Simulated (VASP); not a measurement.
These are SCAN meta-GGA, VASP's PBE PAW potentials (set 64) (plane waves; VASP 6.6.1) values and carry that method's errors.

VASP input:

**POSCAR**
```
BeO
1
    1.3164196900    -2.2801061830     0.0000000000
    1.3164196900     2.2801061830     0.0000000000
    0.0000000000     0.0000000000     4.2745180946
Be O
2 2
Direct
  0.6666670000   0.3333330000   0.5000124744
  0.3333330000   0.6666670000   0.0000124744
  0.6666670000   0.3333330000   0.8779875256
  0.3333330000   0.6666670000   0.3779875256
```

File KPOINTS:
```
Automatic mesh
0
gamma
  9 9 5
0 0 0
```

### INCAR
```
SYSTEM=BeO
PREC=Accurate; ENCUT=520; LREAL=.FALSE.
LASPH=.TRUE.
EDIFF=1E-7; NELM=100; ALGO=Normal
LMIXTAU=.TRUE.
ISMEAR=0; SIGMA=0.05
METAGGA=SCAN
IBRION=2; NSW=30; ISIF=4
EDIFFG=-0.01
LWAVE=.FALSE.; LCHARG=.FALSE.
```

POTCAR, in this order: Be O (PBE.64 set). Program: vasp_std.

Question: Predict the energy per atom (σ→0), band gap (on the k-mesh).

Answer: 
| Property | Result |
|---|---|
| energy per atom (σ→0) | -802.4 kJ/mol of atoms |
| band gap (on the k-mesh) | 9.30 eV |

OSZICAR:
```
...
DAV:   3    -0.332661476690E+02   -0.23273E-05   -0.49587E-06   936   0.370E-02    0.446E-03
DAV:   4    -0.332661458974E+02    0.17717E-05   -0.32880E-06   932   0.241E-02    0.822E-04
DAV:   5    -0.332661475920E+02   -0.16946E-05   -0.27858E-06   908   0.261E-02    0.110E-03
DAV:   6    -0.332661466661E+02    0.92588E-06   -0.31862E-07   956   0.919E-03    0.899E-04
DAV:   7    -0.332661464516E+02    0.21447E-06   -0.10511E-07   656   0.480E-03    0.822E-05
DAV:   8    -0.332661463390E+02    0.11262E-06   -0.23058E-08   504   0.224E-03    0.670E-05
DAV:   9    -0.332661463716E+02   -0.32635E-07   -0.22697E-09   492   0.586E-04
   2 F= -.33266146E+02 E0= -.33266146E+02  d E =-.179201E-04
```

The compound is BeO in the wurtzite structure. This cell is one point of a volume scan, at 0.94 of the reference volume. Symmetry was kept, so distortions that lower it aren't found.
